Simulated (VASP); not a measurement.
An input for Quantum ESPRESSO's pw.x (written as the equivalent of a VASP run, and not itself run):

```
&CONTROL
  calculation = 'scf'
  pseudo_dir = './pseudo'
  outdir = './out'
  tprnfor = .true.
  tstress = .true.
/
&SYSTEM
  ibrav = 0
  nat = 4
  ntyp = 2
  ecutwfc = 96
  occupations = 'smearing'
  smearing = 'methfessel-paxton'
  degauss = 0.00735
  input_dft = 'pbe'
  nspin = 2
  starting_magnetization(1) = 0.36
  tot_magnetization = 5
/
&ELECTRONS
  conv_thr = 7.3e-08
  electron_maxstep = 100
/
ATOMIC_SPECIES
  Mn 54.938 Mn.upf
  As 74.922 As.upf
CELL_PARAMETERS angstrom
     1.8972000   -3.2860460    0.0000000
     1.8972000    3.2860460    0.0000000
     0.0000000    0.0000000    5.8140000
ATOMIC_POSITIONS crystal
  Mn   0.0000000  0.0000000  0.5000000
  Mn   0.0000000  0.0000000  0.0000000
  As   0.3333330  0.6666670  0.2500000
  As   0.6666670  0.3333330  0.7500000
K_POINTS automatic
  8 8 5 0 0 0
```

Write the VASP files for the same calculation (PBE).

This is not unique; one that fits is 
**POSCAR**
```
MnAs
1
    1.8972000000    -3.2860460000     0.0000000000
    1.8972000000     3.2860460000     0.0000000000
    0.0000000000     0.0000000000     5.8140000000
Mn As
2 2
Direct
  0.0000000000   0.0000000000   0.5000000000
  0.0000000000   0.0000000000   0.0000000000
  0.3333330000   0.6666670000   0.2500000000
  0.6666670000   0.3333330000   0.7500000000
```

KPOINTS:
```
Automatic mesh
0
G
  8 8 5
0 0 0
```

INCAR:
```
ALGO = Normal
EDIFF = 1E-6
ENCUT = 400
GGA = PE
ISIF = 2
ISMEAR = 1
ISPIN = 2
LASPH = .True.
LCHARG = .False.
LMAXMIX = 4
LORBIT = 10
LREAL = .False.
LWAVE = .False.
MAGMOM = 2*3.6 2*0.0
NELM = 100
NUPDOWN = 5
PREC = Accurate
SIGMA = 0.1
SYSTEM = MnAs
```

POTCAR, in this order: Mn_pv As (PBE.64 set). Program: vasp_std.

What does not carry over: the potentials are each code's own (VASP's PAW set, PseudoDojo norm-conserving files in pw.x), so ENCUT and ecutwfc are chosen apart and not converted; conv_thr bounds pw.x's estimated SCF error, while EDIFF bounds the energy change between steps; starting_magnetization is a fraction of the valence charge and MAGMOM a moment in μB, so they match only roughly.

The compound is MnAs in the NiAs type structure. The cell was not relaxed at this level. The run is one of a series of settings (NUPDOWN = 5 against the base run), some of them coarse on purpose.
